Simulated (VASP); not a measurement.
Output of a VASP run:

### OUTCAR
```
 ion  position               nearest neighbor table
   1  0.250  0.250  0.250-   3 2.77   3 2.77   3 2.77   3 2.77   2 3.20   2 3.20   2 3.20   2 3.20
                             2 3.20   2 3.20
   2  0.750  0.750  0.750-   3 2.77   3 2.77   3 2.77   3 2.77   1 3.20   1 3.20   1 3.20   1 3.20
                             1 3.20   1 3.20
   3  0.000  0.000  0.000-   2 2.77   2 2.77   2 2.77   1 2.77   1 2.77   1 2.77   2 2.77   1 2.77
  LATTYP: Found a face centered cubic cell.
 ALAT       =     6.4069934362
 Subroutine PRICEL returns:
 Original cell was already a primitive cell.
 Subroutine GETGRP returns: Found 48 space group operations
The static configuration has the point symmetry O_h .
The dynamic configuration has the point symmetry O_h .
 Subroutine INISYM returns: Found 48 space group operations
 Subroutine IBZKPT returns following result:
 Found     16 irreducible k-points:

 Following reciprocal coordinates:
            Coordinates               Weight
  0.000000  0.000000  0.000000      1.000000
  0.166667  0.000000  0.000000      8.000000
  0.333333  0.000000  0.000000      8.000000
  0.500000  0.000000  0.000000      4.000000
  0.166667  0.166667  0.000000      6.000000
  0.333333  0.166667  0.000000     24.000000
  0.500000  0.166667  0.000000     24.000000
 -0.333333  0.166667  0.000000     24.000000
 -0.166667  0.166667  0.000000     12.000000
  0.333333  0.333333  0.000000      6.000000
  0.500000  0.333333  0.000000     24.000000
 -0.333333  0.333333  0.000000     12.000000
  0.500000  0.500000  0.000000      3.000000
  0.500000  0.333333  0.166667     24.000000
 -0.333333  0.333333  0.166667     24.000000
 -0.333333  0.500000  0.166667     12.000000
   k-points           NKPTS =     16   k-points in BZ     NKDIM =     16   number of bands    NBANDS=     13
   number of dos      NEDOS =    301   number of ions     NIONS =      3
   total plane-waves  NPLWV =  32768
   dimension x,y,z NGX =    32 NGY =   32 NGZ =   32
   dimension x,y,z NGXF=    64 NGYF=   64 NGZF=   64
   ions per type =               2   1
   PREC   = accura    normal or accurate (medium, high low for compatibility)
   ISTART =      0    job   : 0-new  1-cont  2-samecut
   ICHARG =      2    charge: 1-file 2-atom 10-const
   ISPIN  =      1    spin polarized calculation?
   LNONCOLLINEAR =      F non collinear calculations
   LSORBIT =      F    spin-orbit coupling
   INIWAV =      1    electr: 0-lowe 1-rand  2-diag
   ENCUT  =  480.0 eV  35.28 Ry    5.94 a.u.   8.09  8.09  8.09*2*pi/ulx,y,z
   NELM   =    100;   NELMIN=  2; NELMDL= -5     # of ELM steps
   EDIFF  = 0.1E-06   stopping-criterion for ELM
   LREAL  =      F    real-space projection
   NLSPLINE    = F    spline interpolate recip. space projectors
   LMAXMIX     =    4 max onsite mixed and CHGCAR
   VOSKOWN=      0    Vosko Wilk Nusair interpolation
   EDIFFG = 0.1E-05   stopping-criterion for IOM
   NSW    =      0    number of steps for IOM
   NBLOCK =      1;   KBLOCK =      1    inner block; outer block
   IBRION =     -1    ionic relax: 0-MD 1-quasi-New 2-CG
   NFREE  =      0    steps in history (QN), initial steepest desc. (CG)
   ISIF   =      2    stress and relaxation
   ISYM   =      2    0-nonsym 1-usesym 2-fastsym
   TEIN   =    0.0    initial temperature
   TEBEG  =    0.0;   TEEND  =   0.0 temperature during run
   SMASS  =  -3.00    Nose mass-parameter (am)
   PSTRESS=    0.0 pullay stress
   NELECT =      18.0000    total number of electrons
   EFERMI =   0.00;   METHOD = LEGACY
   ISMEAR =     0;   SIGMA  =   0.05  broadening in eV -4-tet -1-fermi 0-gaus
   IALGO  =     38    algorithm
   LDIAG  =      T    sub-space diagonalisation (order eigenvalues)
   IMIX   =      4    mixing-type and parameters
     AMIX     =   0.40;   BMIX     =  1.00
     AMIX_MAG =   1.60;   BMIX_MAG =  1.00
     AMIN     =   0.10
   GGA     = PE    functional components
   VOSKOWN =     0    Vosko Wilk Nusair interpolation
   LHFCALC =     F    Hartree Fock is set to
   LHFONE  =     F    Hartree Fock one center treatment
   AEXX    =    0.0000 exact exchange contribution
...
```

**OSZICAR**
```
       N       E                     dE             d eps       ncg     rms          rms(c)
DAV:   1     0.803302569474E+02    0.80330E+02   -0.88331E+03   451   0.223E+03
DAV:   2     0.152120766608E+01   -0.78809E+02   -0.76117E+02   441   0.456E+02
DAV:   3    -0.853432941933E+01   -0.10056E+02   -0.10000E+02   526   0.100E+02
DAV:   4    -0.881729239359E+01   -0.28296E+00   -0.28291E+00   461   0.177E+01
DAV:   5    -0.882409302316E+01   -0.68006E-02   -0.68001E-02   511   0.304E+00    0.325E+00
DAV:   6    -0.841785308459E+01    0.40624E+00   -0.57891E-01   516   0.432E+00    0.171E+00
DAV:   7    -0.833489118535E+01    0.82962E-01   -0.29292E-01   516   0.378E+00    0.542E-01
DAV:   8    -0.833583371156E+01   -0.94253E-03   -0.18223E-02   501   0.233E+00    0.126E-01
DAV:   9    -0.833575266956E+01    0.81042E-04   -0.13820E-03   516   0.708E-01    0.281E-02
DAV:  10    -0.833577392609E+01   -0.21257E-04   -0.98702E-05   441   0.902E-02    0.117E-02
DAV:  11    -0.833577997273E+01   -0.60466E-05   -0.16758E-05   471   0.508E-02    0.384E-03
DAV:  12    -0.833578009385E+01   -0.12112E-06   -0.25785E-06   511   0.188E-02    0.117E-03
DAV:  13    -0.833577990024E+01    0.19361E-06   -0.18840E-07   450   0.340E-03    0.491E-04
DAV:  14    -0.833577983841E+01    0.61827E-07   -0.13173E-08   263   0.143E-03
   1 F= -.83357798E+01 E0= -.83357366E+01  d E =-.864723E-04
```

### OUTCAR
```
------------------------ aborting loop because EDIFF is reached ----------------------------------------
  FORCE on cell =-STRESS in cart. coord.  units (eV):
  Direction    XX          YY          ZZ          XY          YZ          ZX
  --------------------------------------------------------------------------------------
  Total        0.0335368      0.0335368      0.0335368     -0.0000000     -0.0000000      0.0000000
  in kB        0.8172028      0.8172028      0.8172028     -0.0000000     -0.0000000      0.0000000
  external PRESSURE =       0.8172028 kB  Pullay stress =       0.0000000 kB
  volume of cell :       65.75
      direct lattice vectors                 reciprocal lattice vectors
     0.000000000  3.203496718  3.203496718    -0.156079448  0.156079448  0.156079448
     3.203496718  0.000000000  3.203496718     0.156079448 -0.156079448  0.156079448
     3.203496718  3.203496718  0.000000000     0.156079448  0.156079448 -0.156079448
  FREE ENERGIE OF THE ION-ELECTRON SYSTEM (eV)
  ---------------------------------------------------
  free  energy   TOTEN  =        -8.3357798384 eV

  energy  without entropy=       -8.3356933661  energy(sigma->0) =       -8.33573660
```
(Selected blocks of OUTCAR.)

File POSCAR:
```
Mg2Ge
1
    0.0000000000     3.2034967181     3.2034967181
    3.2034967181     0.0000000000     3.2034967181
    3.2034967181     3.2034967181    -0.0000000000
Mg Ge
2 1
Direct
  0.2500000000   0.2500000000   0.2500000000
  0.7500000000   0.7500000000   0.7500000000
  1.0000000000   0.0000000000   0.0000000000
```

Q: Write an INCAR and KPOINTS that could have produced this output.

A: Several could match; the one computed here: the input of the run itself, PBE GGA, plane waves, VASP's PBE PAW potentials (set 64).

KPOINTS:
```
K-points
0
gamma
6 6 6
```

### INCAR
```
! general
SYSTEM   =  Mg2Ge
PREC     =  Accurate
ENCUT    =  480
LREAL    =  .FALSE.
LASPH    =  .TRUE.

! electronic loop
EDIFF    =  1E-7
NELM     =  100
ALGO     =  Normal
LMAXMIX  =  4

! smearing
ISMEAR   =  0
SIGMA    =  0.05

! functional
GGA      =  PE

! ions
ISIF     =  2

! output
LWAVE    =  .FALSE.
LCHARG   =  .FALSE.
```

POTCAR, in this order: Mg Ge_d (PBE.64 set). Program: vasp_std.

The compound is Mg2Ge in the antifluorite structure. It was relaxed first.
